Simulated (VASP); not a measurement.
Computed with PBEsol GGA, VASP's PBE PAW potentials (set 64) (plane waves; VASP).

A VASP calculation is set up with these files.

INCAR:
```
GGA = PS   # PBEsol
EDIFF = 1E-8
LEPSILON = .True.
ISMEAR = 0   # Gaussian
NELM = 100   # most electronic steps
PREC = Accurate
SYSTEM = ZrPbO3
LREAL = .False.   # projection in real space or not
SIGMA = 0.01
ENCUT = 520   # plane-wave cut-off (eV)
LMAXMIX = 4   # l cut-off of mixed one-centre charges
LCHARG = .False.
LASPH = .True.   # aspherical one-centre terms
NSW = 1   # most ionic steps
LWAVE = .False.
IBRION = 8
ALGO = Normal
```

File POSCAR:
```
ZrPbO3
1
    4.1441566362     0.0000000000     0.0000000000
    0.0000000000     4.1441566362     0.0000000000
    0.0000000000     0.0000000000     4.1441566362
Zr Pb O
1 1 3
Direct
  0.0000000000   0.0000000000   0.0000000000
  0.5000000000   0.5000000000   0.5000000000
  0.5000000000   0.0000000000   0.0000000000
  0.0000000000   0.5000000000   0.0000000000
  0.0000000000   0.0000000000   0.5000000000
```

File KPOINTS:
```
Automatic mesh
0
Gamma
6 6 6
0 0 0
```

POTCAR, in this order: Zr_sv Pb_d O (PBE.64 set). Program: vasp_std.

What VASP printed:

**OSZICAR**
```
...
RMM:  32    -0.722897972676E+00   -0.38145E-07   -0.34120E-07  4588   0.367E-04    0.501E-06
RMM:  33    -0.722898046643E+00   -0.73966E-07   -0.46448E-07  4655   0.351E-04    0.675E-06
RMM:  34    -0.722898057388E+00   -0.10745E-07   -0.26898E-07  4408   0.336E-04    0.105E-05
RMM:  35    -0.722898066965E+00   -0.95766E-08   -0.41611E-07  4277   0.322E-04    0.139E-05
RMM:  36    -0.722898095923E+00   -0.28959E-07   -0.20832E-07  4496   0.312E-04    0.162E-05
RMM:  37    -0.722898088078E+00    0.78447E-08   -0.26262E-07  4020   0.300E-04    0.194E-05
RMM:  38    -0.722898092178E+00   -0.41000E-08   -0.17444E-07  3899   0.292E-04    0.219E-05
RMM:  39    -0.722898107225E+00   -0.15047E-07   -0.18094E-07  4063   0.283E-04    0.237E-05
RMM:  40    -0.722898106302E+00    0.92275E-09   -0.23312E-07  3845   0.276E-04    0.259E-05
RMM:  41    -0.722898105704E+00    0.59820E-09   -0.12873E-07  3835   0.269E-04    0.279E-05
RMM:  42    -0.722898121680E+00   -0.15976E-07   -0.18934E-07  4089   0.263E-04    0.291E-05
RMM:  43    -0.722898104850E+00    0.16830E-07   -0.18515E-07  3926   0.258E-04    0.313E-05
RMM:  44    -0.722898099935E+00    0.49145E-08   -0.16650E-07  3864   0.253E-04    0.329E-05
 Linear response progress:
  Degree of freedom:   2/  4
       N       E                     dE             d eps       ncg     rms          rms(c)
RMM:   1    -0.334232461578E+00   -0.33423E+00   -0.23775E-01  2906   0.410E+00
RMM:   2    -0.336018683779E+00   -0.17862E-02   -0.10668E-02  3203   0.752E-01    0.463E-02
RMM:   3    -0.335737739939E+00    0.28094E-03   -0.12047E-03  3463   0.207E-01    0.262E-02
RMM:   4    -0.335199907331E+00    0.53783E-03   -0.13044E-04  3612   0.722E-02    0.519E-03
RMM:   5    -0.335188157779E+00    0.11750E-04   -0.27828E-05  3972   0.257E-02    0.274E-03
RMM:   6    -0.335203737503E+00   -0.15580E-04   -0.55527E-06  4129   0.108E-02    0.130E-03
RMM:   7    -0.335222104604E+00   -0.18367E-04   -0.15019E-06  4169   0.506E-03    0.163E-04
RMM:   8    -0.335221092307E+00    0.10123E-05   -0.58182E-07  4397   0.260E-03    0.804E-05
RMM:   9    -0.335221254682E+00   -0.16238E-06   -0.17759E-07  4535   0.141E-03    0.521E-05
RMM:  10    -0.335222248940E+00   -0.99426E-06    0.27181E-08  4390   0.829E-04    0.195E-05
RMM:  11    -0.335222046452E+00    0.20249E-06   -0.21395E-08  4580   0.515E-04    0.109E-05
RMM:  12    -0.335222063372E+00   -0.16920E-07    0.70393E-08  4554   0.363E-04    0.558E-06
RMM:  13    -0.335222147593E+00   -0.84221E-07    0.13018E-08  4645   0.274E-04    0.173E-06
RMM:  14    -0.335222144925E+00    0.26684E-08   -0.15709E-08  4431   0.221E-04    0.274E-06
 Linear response progress:
  Degree of freedom:   3/  4
       N       E                     dE             d eps       ncg     rms          rms(c)
RMM:   1    -0.388541421376E+00   -0.38854E+00    0.17314E-01  3977   0.292E+00
RMM:   2    -0.372395501680E+00    0.16146E-01   -0.49495E-02  3977   0.727E-01    0.161E-01
RMM:   3    -0.374366942440E+00   -0.19714E-02   -0.58461E-03  3779   0.333E-01    0.963E-02
RMM:   4    -0.376367088681E+00   -0.20001E-02   -0.27984E-03  4053   0.210E-01    0.335E-02
RMM:   5    -0.376742099162E+00   -0.37501E-03   -0.73144E-04  4417   0.101E-01    0.926E-03
RMM:   6    -0.376834631453E+00   -0.92532E-04   -0.20934E-04  4457   0.419E-02    0.394E-03
RMM:   7    -0.376784591561E+00    0.50040E-04   -0.70317E-05  4215   0.226E-02    0.129E-03
RMM:   8    -0.376803326999E+00   -0.18735E-04   -0.39686E-05  4483   0.123E-02    0.906E-04
RMM:   9    -0.376805773721E+00   -0.24467E-05   -0.41260E-05  4659   0.649E-03    0.715E-04
RMM:  10    -0.376807309746E+00   -0.15360E-05   -0.56347E-05  4441   0.393E-03    0.508E-04
RMM:  11    -0.376811590904E+00   -0.42812E-05   -0.25469E-05  4308   0.281E-03    0.366E-04
RMM:  12    -0.376809814872E+00    0.17760E-05   -0.30497E-05  4245   0.175E-03    0.187E-04
RMM:  13    -0.376809606771E+00    0.20810E-06   -0.11281E-05  4605   0.115E-03    0.191E-04
RMM:  14    -0.376809744269E+00   -0.13750E-06   -0.14181E-05  4455   0.767E-04    0.298E-04
RMM:  15    -0.376808669690E+00    0.10746E-05   -0.30391E-06  4303   0.617E-04    0.207E-04
RMM:  16    -0.376808856350E+00   -0.18666E-06   -0.73719E-06  4265   0.453E-04    0.123E-04
RMM:  17    -0.376808992513E+00   -0.13616E-06   -0.20390E-06  4625   0.323E-04    0.100E-04
RMM:  18    -0.376809131330E+00   -0.13882E-06   -0.26333E-06  4279   0.266E-04    0.500E-05
RMM:  19    -0.376809371524E+00   -0.24019E-06   -0.96813E-07  4481   0.218E-04    0.208E-05
RMM:  20    -0.376809352896E+00    0.18628E-07   -0.13578E-06  4594   0.171E-04    0.148E-05
RMM:  21    -0.376809370034E+00   -0.17138E-07   -0.45254E-07  4645   0.146E-04    0.971E-06
RMM:  22    -0.376809385527E+00   -0.15493E-07   -0.51193E-07  4562   0.132E-04    0.547E-06
RMM:  23    -0.376809428637E+00   -0.43110E-07   -0.27525E-07  4389   0.123E-04    0.781E-06
RMM:  24    -0.376809410762E+00    0.17875E-07   -0.23102E-07  4233   0.115E-04    0.261E-06
RMM:  25    -0.376809400929E+00    0.98330E-08   -0.10090E-07  4340   0.111E-04    0.105E-06
RMM:  26    -0.376809398934E+00    0.19955E-08   -0.17549E-07  3739   0.107E-04    0.991E-07
RMM:  27    -0.376809397831E+00    0.11027E-08   -0.64090E-08  3507   0.105E-04    0.135E-06
 Linear response progress:
  Degree of freedom:   4/  4
       N       E                     dE             d eps       ncg     rms          rms(c)
RMM:   1    -0.373311833120E+00   -0.37331E+00    0.23220E-01  6342   0.279E+00
RMM:   2    -0.364539018196E+00    0.87728E-02   -0.17334E-02  5651   0.604E-01    0.111E-01
RMM:   3    -0.365698294269E+00   -0.11593E-02   -0.30662E-03  5610   0.274E-01    0.594E-02
RMM:   4    -0.367062679417E+00   -0.13644E-02   -0.90740E-04  5752   0.142E-01    0.183E-02
RMM:   5    -0.367082657966E+00   -0.19979E-04   -0.20715E-04  6428   0.585E-02    0.518E-03
RMM:   6    -0.367101882363E+00   -0.19224E-04   -0.51721E-05  6798   0.244E-02    0.159E-03
RMM:   7    -0.367093910550E+00    0.79718E-05   -0.16579E-05  6951   0.106E-02    0.867E-04
RMM:   8    -0.367101848011E+00   -0.79375E-05   -0.48669E-06  7145   0.519E-03    0.365E-04
RMM:   9    -0.367104342763E+00   -0.24948E-05   -0.10552E-06  6972   0.285E-03    0.130E-04
RMM:  10    -0.367103725627E+00    0.61714E-06    0.78900E-06  7468   0.166E-03    0.509E-05
RMM:  11    -0.367104167354E+00   -0.44173E-06    0.65923E-06  7448   0.103E-03    0.528E-05
RMM:  12    -0.367104677520E+00   -0.51017E-06    0.55841E-06  7187   0.693E-04    0.167E-05
RMM:  13    -0.367104609010E+00    0.68510E-07    0.42760E-06  7665   0.491E-04    0.240E-05
RMM:  14    -0.367104822212E+00   -0.21320E-06    0.32268E-06  7248   0.364E-04    0.719E-06
RMM:  15    -0.367104964614E+00   -0.14240E-06    0.18472E-06  7056   0.285E-04    0.528E-06
RMM:  16    -0.367104944365E+00    0.20250E-07    0.14343E-06  7250   0.225E-04    0.704E-06
RMM:  17    -0.367105032233E+00   -0.87868E-07    0.86677E-07  6819   0.189E-04    0.340E-06
RMM:  18    -0.367105079806E+00   -0.47573E-07    0.81277E-07  7077   0.164E-04    0.125E-06
RMM:  19    -0.367105065100E+00    0.14706E-07    0.80359E-07  6718   0.146E-04    0.362E-06
RMM:  20    -0.367105094058E+00   -0.28958E-07    0.40694E-07  6537   0.135E-04    0.756E-07
RMM:  21    -0.367105104453E+00   -0.10394E-07    0.26199E-07  6706   0.126E-04    0.143E-06
RMM:  22    -0.367105107251E+00   -0.27984E-08    0.33887E-07  6197   0.120E-04    0.992E-07
RMM:  23    -0.367105113724E+00   -0.64729E-08    0.14831E-07  6085   0.117E-04    0.147E-06
RMM:  24    -0.367105118810E+00   -0.50858E-08   -0.15910E-07  6074   0.115E-04    0.650E-07
RMM:  25    -0.367105119273E+00   -0.46327E-09    0.19214E-07  5490   0.113E-04    0.138E-06
RMM:  26    -0.367105123482E+00   -0.42093E-08   -0.31138E-08  5813   0.112E-04    0.532E-07
 Linear response finished
```

**OUTCAR**
```
------------------------ aborting loop because EDIFF is reached ----------------------------------------

 HEAD OF MICROSCOPIC STATIC DIELECTRIC TENSOR (INDEPENDENT PARTICLE, excluding Hartree and local field effects)
 ------------------------------------------------------
           7.248091     0.000000     0.000000
          -0.000000     7.248091    -0.000000
           0.000000     0.000000     7.248091
 ------------------------------------------------------

 MACROSCOPIC STATIC DIELECTRIC TENSOR (including local field effects in DFT)
 ------------------------------------------------------
           7.004217    -0.000000     0.000000
           0.000000     7.004217    -0.000000
           0.000000     0.000000     7.004217
 ------------------------------------------------------

 PIEZOELECTRIC TENSOR (including local field effects)  for field in x, y, z        (e  Angst)
          XX          YY          ZZ          XY          YZ          ZX
  --------------------------------------------------------------------------------
  x     0.00000     0.00000     0.00000     0.00000     0.00000     0.00000
  y     0.00000     0.00000     0.00000     0.00000     0.00000     0.00000
  z     0.00000     0.00000     0.00000     0.00000     0.00000     0.00000

 PIEZOELECTRIC TENSOR (including local field effects)  for field in x, y, z        (C/m^2)
          XX          YY          ZZ          XY          YZ          ZX
  --------------------------------------------------------------------------------
  x     0.00000     0.00000     0.00000     0.00000     0.00000     0.00000
  y     0.00000     0.00000     0.00000     0.00000     0.00000     0.00000
  z     0.00000     0.00000     0.00000     0.00000     0.00000     0.00000

 BORN EFFECTIVE CHARGES (including local field effects) (in |e|, cummulative output)
 ---------------------------------------------------------------------------------
 ion    1
    1     5.93260    -0.00000     0.00000
    2    -0.00000     5.93260     0.00000
    3     0.00000    -0.00000     5.93260
 ion    2
    1     3.91457     0.00000     0.00000
    2    -0.00000     3.91457    -0.00000
    3     0.00000     0.00000     3.91457
 ion    3
    1    -4.90262    -0.00000     0.00000
    2    -0.00000    -2.47227     0.00000
    3     0.00000     0.00000    -2.47227
 ion    4
    1    -2.47227    -0.00000     0.00000
    2     0.00000    -4.90262    -0.00000
    3     0.00000    -0.00000    -2.47227
 ion    5
    1    -2.47227    -0.00000     0.00000
    2    -0.00000    -2.47227     0.00000
    3     0.00000     0.00000    -4.90262

   1 f  =   16.625316 THz   104.459944 2PiTHz  554.560863 cm-1    68.756753 meV
             X         Y         Z           dx          dy          dz
      0.000000  0.000000  0.000000     0.001137   -0.208557    0.000000
      2.072078  2.072078  2.072078     0.000101   -0.018487   -0.000000
      2.072078  0.000000  0.000000    -0.005128   -0.187979    0.000000
      0.000000  2.072078  0.000000     0.001024    0.940989    0.000000
      0.000000  0.000000  2.072078     0.001024   -0.187979    0.000000

   2 f  =   16.625316 THz   104.459944 2PiTHz  554.560863 cm-1    68.756753 meV
             X         Y         Z           dx          dy          dz
      0.000000  0.000000  0.000000    -0.000000    0.000000   -0.208561
      2.072078  2.072078  2.072078    -0.000000    0.000000   -0.018487
      2.072078  0.000000  0.000000     0.000000    0.000000   -0.187982
      0.000000  2.072078  0.000000    -0.000000   -0.000000   -0.187982
      0.000000  0.000000  2.072078    -0.000000    0.000000    0.941003

   3 f  =   16.625316 THz   104.459944 2PiTHz  554.560863 cm-1    68.756753 meV
             X         Y         Z           dx          dy          dz
      0.000000  0.000000  0.000000     0.208557    0.001137    0.000000
      2.072078  2.072078  2.072078     0.018487    0.000101    0.000000
      2.072078  0.000000  0.000000    -0.940989    0.001024   -0.000000
      0.000000  2.072078  0.000000     0.187979   -0.005128    0.000000
      0.000000  0.000000  2.072078     0.187979    0.001024    0.000000

   4 f  =    4.656010 THz    29.254574 2PiTHz  155.307780 cm-1    19.255702 meV
             X         Y         Z           dx          dy          dz
      0.000000  0.000000  0.000000     0.367014   -0.706727    0.163158
      2.072078  2.072078  2.072078    -0.171324    0.329905   -0.076163
      2.072078  0.000000  0.000000     0.021961    0.269979   -0.062328
      0.000000  2.072078  0.000000    -0.140204   -0.042289   -0.062328
      0.000000  0.000000  2.072078    -0.140204    0.269979    0.009763

   5 f  =    4.656010 THz    29.254574 2PiTHz  155.307780 cm-1    19.255702 meV
             X         Y         Z           dx          dy          dz
      0.000000  0.000000  0.000000     0.559681    0.392251    0.440090
      2.072078  2.072078  2.072078    -0.261263   -0.183105   -0.205437
      2.072078  0.000000  0.000000     0.033490   -0.149845   -0.168120
      0.000000  2.072078  0.000000    -0.213805    0.023471   -0.168120
      0.000000  0.000000  2.072078    -0.213805   -0.149845    0.026334

   6 f  =    4.656010 THz    29.254574 2PiTHz  155.307780 cm-1    19.255702 meV
             X         Y         Z           dx          dy          dz
      0.000000  0.000000  0.000000     0.461347    0.086363   -0.663689
      2.072078  2.072078  2.072078    -0.215360   -0.040315    0.309814
      2.072078  0.000000  0.000000     0.027606   -0.032992    0.253538
      0.000000  2.072078  0.000000    -0.176240    0.005168    0.253538
      0.000000  0.000000  2.072078    -0.176240   -0.032992   -0.039714

   7 f  =    2.056931 THz    12.924078 2PiTHz   68.611827 cm-1     8.506779 meV
             X         Y         Z           dx          dy          dz
      0.000000  0.000000  0.000000    -0.000000    0.000000   -0.000000
      2.072078  2.072078  2.072078    -0.000000    0.000000   -0.000000
      2.072078  0.000000  0.000000    -0.000000   -0.495363    0.196594
      0.000000  2.072078  0.000000    -0.464722    0.000000   -0.196594
      0.000000  0.000000  2.072078     0.464722    0.495363   -0.000000

   8 f  =    2.056931 THz    12.924078 2PiTHz   68.611827 cm-1     8.506779 meV
...
```
(Selected blocks of OUTCAR.)

OUTCAR:
```
 val. band max:        5.3839222768   @ k =   0.5000   0.5000   0.0000

 cond. band min:       7.7068236564   @ k =   0.5000   0.0000   0.0000


 Fermi energy:         5.4996590371

 k-point     1 :       0.0000    0.0000    0.0000
  band No.  band energies     occupation
      1     -41.3723      2.00000
      2     -19.6122      2.00000
      3     -19.6122      2.00000
      4     -19.6122      2.00000
      5     -11.3472      2.00000
      6     -10.9332      2.00000
      7     -10.9332      2.00000
      8     -10.2513      2.00000
      9     -10.2513      2.00000
     10     -10.2513      2.00000
     11     -10.0880      2.00000
     12     -10.0880      2.00000
     13      -0.8396      2.00000
     14       2.8302      2.00000
     15       2.8302      2.00000
     16       2.8302      2.00000
     17       4.3498      2.00000
     18       4.3498      2.00000
     19       4.3498      2.00000
     20       4.9898      2.00000
     21       4.9898      2.00000
     22       4.9898      2.00000
     23       9.0628      0.00000
     24       9.0628      0.00000
     25       9.0628      0.00000
     26      11.8468      0.00000

 k-point     2 :       0.1667    0.0000    0.0000
  band No.  band energies     occupation
      1     -41.3713      2.00000
      2     -19.6904      2.00000
      3     -19.6104      2.00000
      4     -19.6104      2.00000
      5     -11.2362      2.00000
      6     -10.8928      2.00000
      7     -10.7734      2.00000
      8     -10.2563      2.00000
      9     -10.2563      2.00000
     10     -10.2508      2.00000
     11     -10.1308      2.00000
     12     -10.0454      2.00000
     13      -1.0827      2.00000
     14       2.8518      2.00000
     15       2.8518      2.00000
     16       2.9814      2.00000
     17       4.1703      2.00000
     18       4.1703      2.00000
     19       4.2852      2.00000
     20       4.3856      2.00000
     21       4.9485      2.00000
     22       4.9485      2.00000
...
```

The dielectric response may not be converged in the k-mesh; for small gaps it tends to come out too large. Unless said otherwise, spin-orbit coupling is left out, though it shifts the bands of the heavy elements here.

The structure comes from a computed database's ZrPbO3 entry (Pm-3m); how it stands against other phases isn't given here. It was relaxed first, but stays cubic by symmetry and is a saddle point, not a minimum: three modes at Γ, past the part of the log shown, are imaginary (134i cm-1).
